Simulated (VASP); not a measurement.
A convergence study with VASP on VC (rock salt): one setting is varied, all else stays as given below, so the limit is that of these other settings.

```
VC
1.0
    0.00000     2.08000     2.08000
    2.08000     0.00000     2.08000
    2.08000     2.08000     0.00000
V C
1 1
Cartesian
  0.00000   0.00000   0.00000
  2.08000   2.08000   2.08000
```

Level of theory: PBE GGA, VASP's PBE PAW potentials (set 64) (plane waves; VASP). The tightest run used: 700 eV cut-off, 25×25×25 Γ-centred mesh, first-order Methfessel-Paxton smearing of 0.10 eV, potentials V_sv C.

The settings run are 1×1×1 mesh; 2×2×2 mesh; 3×3×3 mesh; 4×4×4 mesh; 5×5×5 mesh; 6×6×6 mesh; 7×7×7 mesh; 8×8×8 mesh; 9×9×9 mesh; 10×10×10 mesh; 11×11×11 mesh; 12×12×12 mesh; 14×14×14 mesh; 15×15×15 mesh; 16×16×16 mesh; 17×17×17 mesh; 18×18×18 mesh; 19×19×19 mesh; 20×20×20 mesh; 21×21×21 mesh; 22×22×22 mesh; 23×23×23 mesh; 24×24×24 mesh; 25×25×25 mesh. From which on does the stress (every component) stay within 0.2 GPa of the tightest run?

From 9×9×9 mesh on: it is off by 0.06 there and by no more than 0.2 in any finer run, while 8×8×8 mesh is off by 0.29.
| setting | E (eV/atom) | pressure (GPa) | irreducible k-points | difference judged (GPa) |
|---|---|---|---|---|
| 1×1×1 mesh | 0.6776 | 146.46 | 1 | 147.25 |
| 2×2×2 mesh | -8.7938 | 15.52 | 3 | 16.31 |
| 3×3×3 mesh | -9.3469 | 4.60 | 4 | 5.39 |
| 4×4×4 mesh | -9.4313 | 2.51 | 8 | 3.29 |
| 5×5×5 mesh | -9.5362 | -0.40 | 10 | 0.38 |
| 6×6×6 mesh | -9.5518 | -1.08 | 16 | 0.29 |
| 7×7×7 mesh | -9.5315 | -0.55 | 20 | 0.24 |
| 8×8×8 mesh | -9.5298 | -0.50 | 29 | 0.29 |
| 9×9×9 mesh | -9.5380 | -0.73 | 35 | 0.06 |
| 10×10×10 mesh | -9.5421 | -0.87 | 47 | 0.08 |
| 11×11×11 mesh | -9.5383 | -0.76 | 56 | 0.02 |
| 12×12×12 mesh | -9.5364 | -0.69 | 72 | 0.10 |
| 14×14×14 mesh | -9.5404 | -0.80 | 104 | 0.01 |
| 15×15×15 mesh | -9.5387 | -0.77 | 120 | 0.02 |
| 16×16×16 mesh | -9.5382 | -0.76 | 145 | 0.03 |
| 17×17×17 mesh | -9.5394 | -0.78 | 165 | 0.01 |
| 18×18×18 mesh | -9.5399 | -0.80 | 195 | 0.01 |
| 19×19×19 mesh | -9.5388 | -0.77 | 220 | 0.02 |
| 20×20×20 mesh | -9.5386 | -0.77 | 256 | 0.02 |
| 21×21×21 mesh | -9.5393 | -0.78 | 286 | 0.00 |
| 22×22×22 mesh | -9.5396 | -0.79 | 328 | 0.01 |
| 23×23×23 mesh | -9.5389 | -0.77 | 364 | 0.01 |
| 24×24×24 mesh | -9.5389 | -0.77 | 413 | 0.02 |
| 25×25×25 mesh | -9.5394 | -0.79 | 455 | 0.00 |

Left out are rungs that failed or repeat a setting and relaxations that didn't move; long series are thinned to 24 rows.

The compound is VC in the rock salt structure. The cell was not relaxed at this level. The run is not spin-polarised, so no magnetic state was tried. The electron count is odd and the run is not spin-polarised, which forces a metal.
